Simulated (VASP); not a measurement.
```
HfS2
1.0
    1.85130    -3.20655     0.00000
    1.85130     3.20655     0.00000
    0.00000     0.00000     5.96700
Hf S
1 2
Direct
  0.00000   0.00000   0.00000
  0.33333   0.66667   0.25000
  0.66667   0.33333   0.75000
```

The base run (VASP): PBE GGA, plane waves, VASP's PBE PAW potentials (set 64). Run with 400 eV cut-off, 6×6×4 Γ-centred mesh, Gaussian smearing of 0.050 eV, potentials Hf_pv S.

One setting is varied; ΔE counts from the base run. The base run took about 7 core-seconds. Times come from single runs on busy shared machines, so they are rough: good to a factor of about 2.

Pressures at a finite cut-off, here 400 eV, hold a Pulay part, which wasn't tested here.

```csv
setting,cost over the base run,electronic steps,bands,ΔE (meV/atom),pressure (GPa)
NBANDS = 12,within a factor of 2,14,12,0.0,-4.90
base run,reference,14,15,0.0,-4.90
NBANDS = 13,within a factor of 2,14,13,0.0,-4.90
NBANDS = 19,within a factor of 2,14,19,0.0,-4.90
NBANDS = 30,about 2 times,14,30,0.0,-4.90
```

Left out are runs that failed, have no time on record or changed the cell.

The compound is HfS2 in the 1T layered structure. The cell was not relaxed at this level.
